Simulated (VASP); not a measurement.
Input:

```
AlN
1.0
    0.00000     2.20055     2.20055
    2.20055     0.00000     2.20055
    2.20055     2.20055     0.00000
Al N
1 1
Direct
  0.00000   0.00000   0.00000
  0.25000   0.25000   0.25000
```

These are PBE GGA, VASP's PBE PAW potentials (set 64) (plane waves; VASP 6.6.1) values and carry that method's errors. Settings: 600 eV cut-off, 10×10×10 Γ-centred mesh, Gaussian smearing of 0.050 eV, potentials Al N.

Stress in GPa, positive for a compressed cell; the cube axes lie along x, y and z, and the ions stay on their sites.

| strain | σxx | σyy | σzz |
|---|---|---|---|
| none | -0.12 | -0.12 | -0.12 |
| εyy = -2.0 % | 3.10 | 5.58 | 3.10 |
| εzz = +1.0 % | -1.56 | -1.56 | -2.94 |
| εxx = +0.5 %, εyy = +0.5 %, εzz = +0.5 % | -2.94 | -2.94 | -2.94 |
| εxx = -1.5 %, εzz = -1.5 % | 6.78 | 4.71 | 6.78 |

Question: Fit C11 and C12 to these rows, and predict the stress for εxx = +3.0 %, εyy = +3.0 %, εzz = +3.0 %.

Answer: Least squares on Δσ_i = −C11 ε_i − C12 (ε_j + ε_k) over all components shown gives C11 = 289 GPa and C12 = 159 GPa, and so σxx, σyy, σzz = -18.32, -18.32, -18.32 GPa. The run gave -14.53, -14.53, -14.53 GPa; the difference holds the non-linear terms and numerical noise.

Left out are shears, moved atoms, failed runs and, from the fit, strains over 2.5 %.

The compound is AlN in the zinc blende structure, a metastable form; wurtzite is the usual one.
